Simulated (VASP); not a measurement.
# Si2Os2Rh (P1) in VASP: notebook

One crystal, Si2Os2Rh, is run at these levels: PBE; tasks: single point, molecular dynamics.

Everything below comes from runs of VASP 6.6.1. Logs are shortened: lines on timing, memory, paths and dates and some standing lists are left out, and cuts for length are marked.

## (1) Starting point

The typed cell holds 5 atoms: a = 3.871 Å, b = 3.912 Å, c = 5.409 Å, α = 67.97°, β = 69.56°, γ = 89.78°.

The cell was built by a generator and needn't be a form met in nature.

## (2) Single point, PBE

INCAR

```
SYSTEM = Si2Os2Rh
  ALGO = Normal
  EDIFF = 1E-7
  ENCUT = 520
  GGA = PE
  ISIF = 2
  ISMEAR = 1
  LASPH = .TRUE.
  LCHARG = .FALSE.
  LREAL = .FALSE.
  LWAVE = .FALSE.
  NBANDS = 28
  NELM = 100
  PREC = Accurate
  SIGMA = 0.15
```

KPOINTS

```
k-points
0
G
  4 4 3
  0 0 0
```

POSCAR

```
Si2Os2Rh
1.0
    0.0074160000      3.8712050000      0.0226760000
    3.9122100000      0.0074160000     -0.0274820000
    1.9924560000      1.9123760000     -4.6505420000
Rh Si Os
1 2 2
Direct
    0.9760745092      0.9905191321      0.0356367105
    0.2939361882      0.3462461449      0.2662405286
    0.6244668120      0.6569425492      0.7775683596
    0.6951665400      0.2238233379      0.5426798604
    0.2059030378      0.7522732347      0.4829030862
```

Potentials or basis: VASP PAW PBE potentials, release 64 (Rh_pv, Si, Os).

Launch:

```console
$ cat potpaw_PBE.64/Rh_pv/POTCAR potpaw_PBE.64/Si/POTCAR potpaw_PBE.64/Os/POTCAR > POTCAR
$ mpirun -np 1 vasp_std > vasp.out
```

OUTCAR:

```text
SYSTEM = Si2Os2Rh
   EDIFF = 1E-7
   ENCUT = 520
   GGA = PE
   ISIF = 2
   ISMEAR = 1
   LASPH = .TRUE.
   LREAL = .FALSE.
   NELM = 100
   PREC = Accurate

 ion  position               nearest neighbor table
   1  0.976  0.991  0.036-   5 2.71   2 2.72   2 2.85   3 2.87   4 2.95   3 2.97   5 2.98   3 3.03
                             4 3.05   4 3.05   2 3.07   4 3.08   3 3.15   5 3.18   2 3.21   5 3.29
   2  0.294  0.346  0.266-   5 2.14   4 2.21   5 2.26   3 2.31   4 2.44   1 2.72   1 2.85   1 3.07
                             1 3.21
   3  0.624  0.657  0.778-   4 2.06   5 2.19   2 2.31   4 2.43   5 2.58   1 2.87   1 2.97   1 3.03
                             1 3.15
   4  0.695  0.224  0.543-   3 2.06   2 2.21   3 2.43   2 2.44   5 2.71   5 2.72   5 2.80   5 2.83
                             1 2.95   1 3.05   1 3.05   1 3.08
   5  0.206  0.752  0.483-   2 2.14   3 2.19   2 2.26   3 2.58   1 2.71   4 2.71   4 2.72   4 2.80
                             4 2.83   1 2.98   1 3.18   1 3.29

  LATTYP: Found a triclinic cell.
 ALAT       =     5.4002746773
 B/A-ratio  =     0.7168669646
 C/A-ratio  =     0.7244656591
 COS(alpha) =     0.0037699672
 COS(beta)  =     0.3515028974
 COS(gamma) =     0.3698167108

  Lattice vectors:

 A1 = (  -1.9271700000,  -1.9662450000,  -4.6457360000)
 A2 = (  -0.0074160000,  -3.8712050000,  -0.0226760000)
 A3 = (  -3.9122100000,  -0.0074160000,   0.0274820000)

Analysis of symmetry for initial positions (statically):
=====================================================================
 Subroutine PRICEL returns:
 Original cell was already a primitive cell.

 Routine SETGRP: Setting up the symmetry group for a
 triclinic supercell.

 Subroutine GETGRP returns: Found  1 space group operations
 (whereof  1 operations were pure point group operations)
 out of a pool of  2 trial point group operations.

The static configuration has the point symmetry C_1 .

Analysis of symmetry for dynamics (positions and initial velocities):
=====================================================================
 Subroutine PRICEL returns:
 Original cell was already a primitive cell.

 Routine SETGRP: Setting up the symmetry group for a
 triclinic supercell.

 Subroutine GETGRP returns: Found  1 space group operations
 (whereof  1 operations were pure point group operations)
 out of a pool of  2 trial point group operations.

The dynamic configuration has the point symmetry C_1 .

 Subroutine INISYM returns: Found  1 space group operations
 (whereof  1 operations are pure point group operations),
 and found     1 'primitive' translations

----------------------------------------------------------------------------------------

                                     Primitive cell

  volume of cell :      70.3898

  direct lattice vectors                    reciprocal lattice vectors
     0.007416000  3.871205000  0.022676000     0.000256678  0.257695643  0.106078470
     3.912210000  0.007416000 -0.027482000     0.256380484 -0.001131831  0.109377003
     1.992456000  1.912376000 -4.650542000    -0.001513808  0.001263210 -0.215157817

  length of vectors
     3.871278516  3.912313554  5.408752515     0.278674994  0.278739237  0.215166850

  position of ions in fractional coordinates (direct lattice)
     0.976074509  0.990519132  0.035636711
     0.293936188  0.346246145  0.266240529
     0.624466812  0.656942549  0.777568360
     0.695166540  0.223823338  0.542679860
     0.205903038  0.752273235  0.482903086

  ion indices of the primitive-cell ions
   primitive index   ion index
                 1           1
                 2           2
                 3           3
                 4           4
                 5           5

----------------------------------------------------------------------------------------

 KPOINTS: k-points

Automatic generation of k-mesh.
 Grid dimensions read from file:
 generate k-points for:    4    4    3

 Generating k-lattice:

  Cartesian coordinates                     Fractional coordinates (reciprocal lattice)
     0.000064169  0.064423911  0.026519618     0.250000000  0.000000000  0.000000000
     0.064095121 -0.000282958  0.027344251     0.000000000  0.250000000 -0.000000000
    -0.000504603  0.000421070 -0.071719272     0.000000000  0.000000000  0.333333333

  Length of vectors
     0.069668748  0.069684809  0.071722283

  Shift w.r.t. Gamma in fractional coordinates (k-lattice)
     0.000000000  0.000000000  0.000000000

 Subroutine IBZKPT returns following result:
 ===========================================

 Found     26 irreducible k-points:

 Following reciprocal coordinates:
            Coordinates               Weight
  0.000000  0.000000  0.000000      1.000000
  0.250000 -0.000000  0.000000      2.000000
  0.500000 -0.000000  0.000000      1.000000
  0.000000  0.250000  0.000000      2.000000
  0.250000  0.250000  0.000000      2.000000
  0.500000  0.250000  0.000000      2.000000
[... 16 lines left out ...]
  0.000000 -0.250000  0.333333      2.000000
  0.250000 -0.250000  0.333333      2.000000
 [... further k-points ...]
   k-points           NKPTS =     26   k-points in BZ     NKDIM =     26   number of bands    NBANDS=     28
   number of dos      NEDOS =    301   number of ions     NIONS =      5
   total plane-waves  NPLWV =  36000
   dimension x,y,z NGX =    30 NGY =   30 NGZ =   40
   dimension x,y,z NGXF=    60 NGYF=   60 NGZF=   80
   ions per type =               1   2   2
   NGX,Y,Z   is equivalent  to a cutoff of  12.88, 12.75, 12.29 a.u.
   NGXF,Y,Z  is equivalent  to a cutoff of  25.77, 25.50, 24.59 a.u.
 SYSTEM =  Si2Os2Rh
   PREC   = accura    normal or accurate (medium, high low for compatibility)
   ISTART =      0    job   : 0-new  1-cont  2-samecut
   ICHARG =      2    charge: 1-file 2-atom 10-const
   ISPIN  =      1    spin polarized calculation?
   LNONCOLLINEAR =      F non collinear calculations
   LSORBIT =      F    spin-orbit coupling
   LASPH  =      T    aspherical Exc in radial PAW
   ENCUT  =  520.0 eV  38.22 Ry    6.18 a.u.   7.20  7.27 10.06*2*pi/ulx,y,z
   NELM   =    100;   NELMIN=  2; NELMDL= -5     # of ELM steps
   EDIFF  = 0.1E-06   stopping-criterion for ELM
   LREAL  =      F    real-space projection
   EDIFFG = 0.1E-05   stopping-criterion for IOM
   NSW    =      0    number of steps for IOM
   IBRION =     -1    ionic relax: 0-MD 1-quasi-New 2-CG
   NFREE  =      0    steps in history (QN), initial steepest desc. (CG)
   ISIF   =      2    stress and relaxation
   ISYM   =      2    0-nonsym 1-usesym 2-fastsym
   POTIM  = 0.5000    time-step for ionic-motion
   TEBEG  =    0.0;   TEEND  =   0.0 temperature during run
   PSTRESS=    0.0 pullay stress
   NELECT =      39.0000    total number of electrons
   NUPDOWN=      -1.0000    fix difference up-down
   EMIN   =  10.00;   EMAX   =-10.00  energy-range for DOS
   EFERMI =   0.00;   METHOD = LEGACY
   ISMEAR =     1;   SIGMA  =   0.15  broadening in eV -4-tet -1-fermi 0-gaus
   EFERMI_NEDOS =   21; number of points for ismear=-14 and -15
   IALGO  =     38    algorithm
   IMIX   =      4    mixing-type and parameters
     AMIX     =   0.40;   BMIX     =  1.00
     AMIX_MAG =   1.60;   BMIX_MAG =  1.00
  volume/ion in A,a.u.               =      14.08        95.00
  Fermi-wavevector in a.u.,A,eV,Ry     =   1.344600  2.540926 24.598648  1.807950
  Thomas-Fermi vector in A             =   2.472581
   LORBIT       =      0    0 simple, 1 ext, 2 COOP (PROOUT), +10 PAW based schemes
   GGA     = PE    functional components
   LHFCALC =     F    Hartree Fock is set to
   AEXX    =    0.0000 exact exchange contribution
   IVDW    =     0    specifies the selected vdW correction
   LEPSILON=     F    determine dielectric tensor
   LRPA    =     F    only Hartree local field effects (RPA)
 non-spin polarized calculation
 Methfessel and Paxton  Order N= 1 SIGMA  =   0.15
  energy-cutoff  :      520.00
  volume of cell :       70.39
 maximum number of plane-waves:      1904
 NGX is ok and might be reduce to    30
   NGX = 15   NGY = 15   NGZ = 21

 number of electron      39.0000002 magnetization

 Free energy of the ion-electron system (eV)
  ---------------------------------------------------
  ext. energy  EPLUGINS =         0.00000000
  ---------------------------------------------------
  free energy    TOTEN  =       -38.06248906 eV

  energy without entropy =      -38.06102760  energy(sigma->0) =      -38.06200190

 E-fermi :   9.3492     XC(G=0): -12.7131

 val. band max:        9.3447891107   @ k =   0.2500   0.2500   0.3333
 cond. band min:       9.3556930655   @ k =  -0.2500   0.2500   0.3333
 fundamental gap:      0.0109039548
 Fermi energy:         9.3492062266

 k-point     1 :       0.0000    0.0000    0.0000
  band No.  band energies     occupation
      1     -36.6934      2.00000
      2     -36.5004      2.00000
      3     -36.4394      2.00000
      4      -2.6228      2.00000
      5       0.8986      2.00000
      6       2.3610      2.00000
[... 20 lines left out ...]
     27      16.3753      0.00000
     28      16.5394      0.00000

 k-point     2 :       0.2500   -0.0000    0.0000
  band No.  band energies     occupation
      1     -36.6944      2.00000
      2     -36.5020      2.00000
      3     -36.4392      2.00000
      4      -1.8897      2.00000
      5       0.8633      2.00000
      6       3.0804      2.00000
[... 20 lines left out ...]
     27      16.7208      0.00000
     28      17.2302      0.00000

 k-point     3 :       0.5000   -0.0000    0.0000
  band No.  band energies     occupation
      1     -36.6954      2.00000
      2     -36.5035      2.00000
      3     -36.4390      2.00000
      4      -0.5888      2.00000
      5       0.2834      2.00000
      6       3.5421      2.00000
[... 20 lines left out ...]
     27      17.2903      0.00000
     28      17.5205      0.00000

 k-point     4 :       0.0000    0.2500    0.0000
  band No.  band energies     occupation
      1     -36.6934      2.00000
      2     -36.5004      2.00000
      3     -36.4417      2.00000
      4      -1.8127      2.00000
      5       1.0307      2.00000
      6       2.8985      2.00000
[... 20 lines left out ...]
     27      17.0080      0.00000
     28      17.4396      0.00000

 k-point     5 :       0.2500    0.2500    0.0000
  band No.  band energies     occupation
      1     -36.6943      2.00000
      2     -36.5019      2.00000
      3     -36.4415      2.00000
      4      -1.0160      2.00000
      5       0.6642      2.00000
      6       3.4629      2.00000
[... 20 lines left out ...]
     27      16.7095      0.00000
     28      17.3138      0.00000

 k-point     6 :       0.5000    0.2500    0.0000
  band No.  band energies     occupation
      1     -36.6953      2.00000
      2     -36.5034      2.00000
      3     -36.4412      2.00000
      4      -0.3696      2.00000
      5       0.9017      2.00000
      6       2.9759      2.00000
[... 463 lines left out ...]
      5       1.7079      2.00000
      6       2.5852      2.00000
[... 20 lines left out ...]
     27      15.5358      0.00000
     28      17.0815      0.00000

 k-point    22 :      -0.2500    0.5000    0.3333
  band No.  band energies     occupation
      1     -36.6943      2.00000
      2     -36.5019      2.00000
      3     -36.4436      2.00000
      4      -0.3902      2.00000
      5       1.5811      2.00000
      6       2.7356      2.00000
[... 20 lines left out ...]
     27      16.1952      0.00000
     28      17.3110      0.00000

 k-point    23 :       0.0000   -0.2500    0.3333
  band No.  band energies     occupation
      1     -36.6937      2.00000
      2     -36.5005      2.00000
      3     -36.4416      2.00000
      4      -0.7216      2.00000
      5      -0.3588      2.00000
      6       2.9549      2.00000
[... 20 lines left out ...]
     27      17.1798      0.00000
     28      17.4122      0.00000

 k-point    24 :       0.2500   -0.2500    0.3333
  band No.  band energies     occupation
      1     -36.6946      2.00000
      2     -36.5018      2.00000
      3     -36.4414      2.00000
      4      -0.8306      2.00000
      5       0.5488      2.00000
      6       3.4070      2.00000
[... 20 lines left out ...]
     27      16.5141      0.00000
     28      16.9188      0.00000

 [... further k-points ...]

------------------------ aborting loop because EDIFF is reached ----------------------------------------

  FORCE on cell =-STRESS in cart. coord.  units (eV):
  Direction    XX          YY          ZZ          XY          YZ          ZX
  --------------------------------------------------------------------------------------
  -------------------------------------------------------------------------------------
  Total       20.2446124     11.9187122     11.7325105     -1.4046662      5.9118950      8.1919228
  in kB      460.7978301    271.2878174    267.0495862    -31.9723146    134.5636235    186.4604848
  external PRESSURE =     333.0450779 kB  Pullay stress =       0.0000000 kB

 VOLUME and BASIS-vectors are now :
 -----------------------------------------------------------------------------
  energy-cutoff  :      520.00
  volume of cell :       70.39
      direct lattice vectors                 reciprocal lattice vectors
     0.007416000  3.871205000  0.022676000     0.000256678  0.257695643  0.106078470
     3.912210000  0.007416000 -0.027482000     0.256380484 -0.001131831  0.109377003
     1.992456000  1.912376000 -4.650542000    -0.001513808  0.001263210 -0.215157817

 POSITION                                       TOTAL-FORCE (eV/Angst)
 -----------------------------------------------------------------------------------
      3.95336      3.85408     -0.17082         0.280390     -0.472252      0.602214
      1.88724      1.64961     -1.24101         1.941636      1.717070      4.244953
      4.12400      3.90931     -3.62001        -4.973930     -2.027249     -4.819664
      1.96206      3.73060     -2.51414         5.198897     -3.194347      1.523259
      3.90674      1.72616     -2.26177        -2.446994      3.976777     -1.550763
 -----------------------------------------------------------------------------------
    total drift:                                0.000241      0.000048     -0.000045

  FREE ENERGIE OF THE ION-ELECTRON SYSTEM (eV)
  ---------------------------------------------------
  free  energy   TOTEN  =       -38.0624890564 eV

  energy  without entropy=      -38.0610276015  energy(sigma->0) =      -38.06200190
```

Wall time 60 s (1 thread of Intel Xeon Platinum 8488C (Sapphire Rapids), shared host); peak memory 0.21 GiB.

Results:

```yaml
Free_energy: -38.0625 eV
Pressure: 33.3 GPa
Largest_force: 7.217 eV/Å
Band_gap_on_the_k_mesh: none (metal or under the smearing width)
```

Forces on the atoms (eV/Å):
```
Rh   0.280 -0.472  0.602
Si   1.942  1.717  4.245
Si  -4.974 -2.027 -4.820
Os   5.199 -3.194  1.523
Os  -2.447  3.977 -1.551
```

Levels at points of the mesh, in eV from the Fermi level:
```csv
k point,band 18,band 19,band 20,band 21,band 22,band 23
"(0.00, 0.00, 0.00)",-0.75,0.31,0.71,2.76,3.02,3.67
"(0.50, 0.00, 0.00)",-1.08,-0.57,-0.35,0.13,3.11,3.40
"(0.00, 0.50, 0.00)",-1.10,-0.98,-0.10,0.29,1.94,3.21
"(0.50, 0.50, 0.00)",-0.77,-0.34,-0.08,0.15,0.45,3.04
```

Caveat: the k mesh is coarse (spacing up to 0.45 Å⁻¹), so the values aren't converged; the pressure on the cell as given is tens of GPa; forces of over 1 eV/Å show positions far from the minimum, so gaps and moduli don't describe the material at rest.

(Part 1 of 3 ends here.)
